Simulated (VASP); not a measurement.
# LuSb (F-43m) in VASP: single point with PBEsol

Aim: the single point of LuSb with PBEsol.

Program: VASP 6.6.1. These are calculated values, not measurements. Logs are shortened: lines on timing, memory, paths and dates and some standing lists are left out, and cuts for length are marked.

## Step 1: The cell of the first run

Symmetry: F-43m, No. 216, cubic system. Conventional cell: a = 6.745 Å, b = 6.745 Å, c = 6.745 Å, α = 90.00°, β = 90.00°, γ = 90.00°. Lu (site symmetry -43m) has 4 Sb at 2.92 Å within 3.8 Å. Sb (site symmetry -43m) has 4 Lu at 2.92 Å within 3.8 Å.

## Step 2: Single point, PBEsol (38.36 Å³/atom)

File INCAR:

```
SYSTEM = LuSb
PREC = Accurate ; ENCUT = 520
EDIFF = 1E-6 ; ISMEAR = 0
SIGMA = 0.05 ; LREAL = .FALSE.
LASPH = .TRUE. ; NELM = 100
ALGO = Normal ; ISIF = 2
LWAVE = .FALSE. ; LCHARG = .TRUE.
GGA = PS ; LELF = .TRUE.
LVHAR = .TRUE. ; NBANDS = 22
```

File KPOINTS:

```
Automatic mesh
0
G
  10 10 10
  0 0 0
```

File POSCAR:

```
LuSb
1.0
    0.0000000000      3.3725699858      3.3725699858
    3.3725699858      0.0000000000      3.3725699858
    3.3725699858      3.3725699858      0.0000000000
Lu Sb
1 1
Direct
    0.0000000000      0.0000000000      0.0000000000
    0.2500000000      0.2500000000      0.2500000000
```

Potentials or basis: VASP PAW PBE potentials, release 64 (Lu, Sb).

Started as:

```bash
cat potpaw_PBE.64/Lu/POTCAR potpaw_PBE.64/Sb/POTCAR > POTCAR
mpirun -np 1 vasp_std > vasp.out
```

OUTCAR:

```text
SYSTEM = LuSb
   PREC = Accurate
   ENCUT = 520
   EDIFF = 1E-6
   ISMEAR = 0
   LREAL = .FALSE.
   LASPH = .TRUE.
   NELM = 100
   ISIF = 2
   GGA = PS

 ion  position               nearest neighbor table
   1  0.000  0.000  0.000-   2 2.92   2 2.92   2 2.92   2 2.92
   2  0.250  0.250  0.250-   1 2.92   1 2.92   1 2.92   1 2.92

  LATTYP: Found a face centered cubic cell.
 ALAT       =     6.7451399716

  Lattice vectors:

 A1 = (   0.0000000000,   3.3725699858,   3.3725699858)
 A2 = (   3.3725699858,   0.0000000000,   3.3725699858)
 A3 = (   3.3725699858,   3.3725699858,   0.0000000000)

Analysis of symmetry for initial positions (statically):
=====================================================================
 Subroutine PRICEL returns:
 Original cell was already a primitive cell.

 Routine SETGRP: Setting up the symmetry group for a
 face centered cubic supercell.

 Subroutine GETGRP returns: Found 24 space group operations
 (whereof 24 operations were pure point group operations)
 out of a pool of 48 trial point group operations.

The static configuration has the point symmetry T_d .

Analysis of symmetry for dynamics (positions and initial velocities):
=====================================================================
 Subroutine PRICEL returns:
 Original cell was already a primitive cell.

 Routine SETGRP: Setting up the symmetry group for a
 face centered cubic supercell.

 Subroutine GETGRP returns: Found 24 space group operations
 (whereof 24 operations were pure point group operations)
 out of a pool of 48 trial point group operations.

The dynamic configuration has the point symmetry T_d .

 Subroutine INISYM returns: Found 24 space group operations
 (whereof 24 operations are pure point group operations),
 and found     1 'primitive' translations

----------------------------------------------------------------------------------------

                                     Primitive cell

  volume of cell :      76.7208

  direct lattice vectors                    reciprocal lattice vectors
     0.000000000  3.372569986  3.372569986    -0.148254892  0.148254892  0.148254892
     3.372569986  0.000000000  3.372569986     0.148254892 -0.148254892  0.148254892
     3.372569986  3.372569986  0.000000000     0.148254892  0.148254892 -0.148254892

  length of vectors
     4.769534214  4.769534214  4.769534214     0.256785006  0.256785006  0.256785006

  position of ions in fractional coordinates (direct lattice)
     0.000000000  0.000000000  0.000000000
     0.250000000  0.250000000  0.250000000

  ion indices of the primitive-cell ions
   primitive index   ion index
                 1           1
                 2           2

----------------------------------------------------------------------------------------

 KPOINTS: Automatic mesh

Automatic generation of k-mesh.
 Grid dimensions read from file:
 generate k-points for:   10   10   10

 Generating k-lattice:

  Cartesian coordinates                     Fractional coordinates (reciprocal lattice)
    -0.014825489  0.014825489  0.014825489     0.100000000  0.000000000  0.000000000
     0.014825489 -0.014825489  0.014825489     0.000000000  0.100000000  0.000000000
     0.014825489  0.014825489 -0.014825489     0.000000000  0.000000000  0.100000000

  Length of vectors
     0.025678501  0.025678501  0.025678501

  Shift w.r.t. Gamma in fractional coordinates (k-lattice)
     0.000000000  0.000000000  0.000000000

 Subroutine IBZKPT returns following result:
 ===========================================

 Found     47 irreducible k-points:

 Following reciprocal coordinates:
            Coordinates               Weight
  0.000000  0.000000  0.000000      1.000000
  0.100000  0.000000  0.000000      8.000000
  0.200000  0.000000  0.000000      8.000000
  0.300000  0.000000  0.000000      8.000000
  0.400000  0.000000  0.000000      8.000000
  0.500000  0.000000  0.000000      4.000000
[... 16 lines left out ...]
  0.300000  0.300000  0.000000      6.000000
  0.400000  0.300000  0.000000     24.000000
 [... further k-points ...]
   k-points           NKPTS =     47   k-points in BZ     NKDIM =     47   number of bands    NBANDS=     22
   number of dos      NEDOS =    301   number of ions     NIONS =      2
   total plane-waves  NPLWV =  46656
   dimension x,y,z NGX =    36 NGY =   36 NGZ =   36
   dimension x,y,z NGXF=    72 NGYF=   72 NGZF=   72
   ions per type =               1   1
   NGX,Y,Z   is equivalent  to a cutoff of  12.55, 12.55, 12.55 a.u.
   NGXF,Y,Z  is equivalent  to a cutoff of  25.10, 25.10, 25.10 a.u.
 SYSTEM =  LuSb
   PREC   = accura    normal or accurate (medium, high low for compatibility)
   ISTART =      0    job   : 0-new  1-cont  2-samecut
   ICHARG =      2    charge: 1-file 2-atom 10-const
   ISPIN  =      1    spin polarized calculation?
   LNONCOLLINEAR =      F non collinear calculations
   LSORBIT =      F    spin-orbit coupling
   LASPH  =      T    aspherical Exc in radial PAW
   ENCUT  =  520.0 eV  38.22 Ry    6.18 a.u.   8.87  8.87  8.87*2*pi/ulx,y,z
   NELM   =    100;   NELMIN=  2; NELMDL= -5     # of ELM steps
   EDIFF  = 0.1E-05   stopping-criterion for ELM
   LREAL  =      F    real-space projection
   EDIFFG = 0.1E-04   stopping-criterion for IOM
   NSW    =      0    number of steps for IOM
   IBRION =     -1    ionic relax: 0-MD 1-quasi-New 2-CG
   NFREE  =      0    steps in history (QN), initial steepest desc. (CG)
   ISIF   =      2    stress and relaxation
   ISYM   =      2    0-nonsym 1-usesym 2-fastsym
   POTIM  = 0.5000    time-step for ionic-motion
   TEBEG  =    0.0;   TEEND  =   0.0 temperature during run
   PSTRESS=    0.0 pullay stress
   NELECT =      30.0000    total number of electrons
   NUPDOWN=      -1.0000    fix difference up-down
   EMIN   =  10.00;   EMAX   =-10.00  energy-range for DOS
   EFERMI =   0.00;   METHOD = LEGACY
   ISMEAR =     0;   SIGMA  =   0.05  broadening in eV -4-tet -1-fermi 0-gaus
   EFERMI_NEDOS =   21; number of points for ismear=-14 and -15
   IALGO  =     38    algorithm
   IMIX   =      4    mixing-type and parameters
     AMIX     =   0.40;   BMIX     =  1.00
     AMIX_MAG =   1.60;   BMIX_MAG =  1.00
  volume/ion in A,a.u.               =      38.36       258.87
  Fermi-wavevector in a.u.,A,eV,Ry     =   1.197138  2.262263 19.499051  1.433140
  Thomas-Fermi vector in A             =   2.333061
   LORBIT       =      0    0 simple, 1 ext, 2 COOP (PROOUT), +10 PAW based schemes
   GGA     = PS    functional components
   LHFCALC =     F    Hartree Fock is set to
   AEXX    =    0.0000 exact exchange contribution
   IVDW    =     0    specifies the selected vdW correction
   LEPSILON=     F    determine dielectric tensor
   LRPA    =     F    only Hartree local field effects (RPA)
 non-spin polarized calculation
 Gauss-broadening in eV      SIGMA  =   0.05
  energy-cutoff  :      520.00
  volume of cell :       76.72
 maximum number of plane-waves:      2085
   NGX = 17   NGY = 17   NGZ = 17

 number of electron      30.0000000 magnetization

 Free energy of the ion-electron system (eV)
  ---------------------------------------------------
  ext. energy  EPLUGINS =         0.00000000
  ---------------------------------------------------
  free energy    TOTEN  =       -10.34804390 eV

  energy without entropy =      -10.34804390  energy(sigma->0) =      -10.34804390

 E-fermi :   1.6605     XC(G=0):  -8.7556

 val. band max:        1.4351867624   @ k =   0.5000   0.5000   0.0000
 cond. band min:       2.8652380531   @ k =   0.5000   0.5000   0.0000
 fundamental gap:      1.4300512907
 Fermi energy:         1.6604587287

 k-point     1 :       0.0000    0.0000    0.0000
  band No.  band energies     occupation
      1     -54.3872      2.00000
      2     -25.0364      2.00000
      3     -25.0364      2.00000
      4     -25.0364      2.00000
      5      -6.8553      2.00000
      6      -3.0275      2.00000
[... 14 lines left out ...]
     21       8.1893      0.00000
     22       8.8397      0.00000

 k-point     2 :       0.1000    0.0000    0.0000
  band No.  band energies     occupation
      1     -54.3872      2.00000
      2     -25.0384      2.00000
      3     -25.0367      2.00000
      4     -25.0367      2.00000
      5      -6.7926      2.00000
      6      -3.0274      2.00000
[... 14 lines left out ...]
     21       8.1841      0.00000
     22       8.6593      0.00000

 k-point     3 :       0.2000    0.0000    0.0000
  band No.  band energies     occupation
      1     -54.3871      2.00000
      2     -25.0439      2.00000
      3     -25.0375      2.00000
      4     -25.0375      2.00000
      5      -6.6208      2.00000
      6      -3.0269      2.00000
[... 14 lines left out ...]
     21       7.8031      0.00000
     22       8.4183      0.00000

 k-point     4 :       0.3000    0.0000    0.0000
  band No.  band energies     occupation
      1     -54.3870      2.00000
      2     -25.0507      2.00000
      3     -25.0386      2.00000
      4     -25.0386      2.00000
      5      -6.3901      2.00000
      6      -3.0254      2.00000
[... 14 lines left out ...]
     21       7.1487      0.00000
     22       8.7048      0.00000

 k-point     5 :       0.4000    0.0000    0.0000
  band No.  band energies     occupation
      1     -54.3870      2.00000
      2     -25.0562      2.00000
      3     -25.0394      2.00000
      4     -25.0394      2.00000
      5      -6.1851      2.00000
      6      -3.0248      2.00000
[... 417 lines left out ...]
 k-point    22 :      -0.2000    0.2000    0.0000
  band No.  band energies     occupation
      1     -54.3870      2.00000
      2     -25.0502      2.00000
      3     -25.0421      2.00000
      4     -25.0386      2.00000
      5      -6.3097      2.00000
      6      -3.0281      2.00000
[... 14 lines left out ...]
     21       7.5743      0.00000
     22       8.3704      0.00000

 k-point    23 :       0.3000    0.3000    0.0000
  band No.  band energies     occupation
      1     -54.3870      2.00000
      2     -25.0510      2.00000
      3     -25.0415      2.00000
      4     -25.0415      2.00000
      5      -6.2274      2.00000
      6      -3.0272      2.00000
[... 14 lines left out ...]
     21       7.3719      0.00000
     22       8.9494      0.00000

 k-point    24 :       0.4000    0.3000    0.0000
  band No.  band energies     occupation
      1     -54.3869      2.00000
      2     -25.0542      2.00000
      3     -25.0430      2.00000
      4     -25.0424      2.00000
      5      -6.0616      2.00000
      6      -3.0283      2.00000
[... 14 lines left out ...]
     21       8.0796      0.00000
     22       9.1242      0.00000

 [... further k-points ...]

------------------------ aborting loop because EDIFF is reached ----------------------------------------

  FORCE on cell =-STRESS in cart. coord.  units (eV):
  Direction    XX          YY          ZZ          XY          YZ          ZX
  --------------------------------------------------------------------------------------
  -------------------------------------------------------------------------------------
  Total        0.1440492      0.1440492      0.1440492      0.0000000      0.0000000      0.0000000
  in kB        3.0082119      3.0082119      3.0082119      0.0000000      0.0000000      0.0000000
  external PRESSURE =       3.0082119 kB  Pullay stress =       0.0000000 kB

 VOLUME and BASIS-vectors are now :
 -----------------------------------------------------------------------------
  energy-cutoff  :      520.00
  volume of cell :       76.72
      direct lattice vectors                 reciprocal lattice vectors
     0.000000000  3.372569986  3.372569986    -0.148254892  0.148254892  0.148254892
     3.372569986  0.000000000  3.372569986     0.148254892 -0.148254892  0.148254892
     3.372569986  3.372569986  0.000000000     0.148254892  0.148254892 -0.148254892

 POSITION                                       TOTAL-FORCE (eV/Angst)
 -----------------------------------------------------------------------------------
      0.00000      0.00000      0.00000         0.000000      0.000000     -0.000000
      1.68628      1.68628      1.68628        -0.000000     -0.000000      0.000000
 -----------------------------------------------------------------------------------
    total drift:                                0.000000      0.000000      0.000000

  FREE ENERGIE OF THE ION-ELECTRON SYSTEM (eV)
  ---------------------------------------------------
  free  energy   TOTEN  =       -10.3480439030 eV

  energy  without entropy=      -10.3480439030  energy(sigma->0) =      -10.34804390
```

It took 2.1 min on 1 thread of Intel Xeon 8259CL, shared host; peak memory 0.26 GiB.

What came out:

- Free energy: -10.3480 eV
- Pressure: 0.3 GPa
- Band gap on the k mesh: 1.43 eV

Levels at points of the mesh, in eV from the valence-band top:
| k point | band 13 | band 14 | band 15 | band 16 | band 17 | band 18 |
| --- | --- | --- | --- | --- | --- | --- |
| (0.00, 0.00, 0.00) | -0.43 | -0.43 | -0.43 | 2.81 | 3.17 | 3.17 |
| (0.50, 0.00, 0.00) | -2.18 | -0.22 | -0.22 | 2.80 | 3.42 | 3.42 |
| (0.50, 0.50, 0.00) | -2.33 | 0.00 | 0.00 | 1.43 | 2.43 | 3.88 |

Caveat: the PAW data sets were made with another functional, which shifts forces and pressure a little; spin-orbit coupling is left out, which moves the levels of the heavy elements.
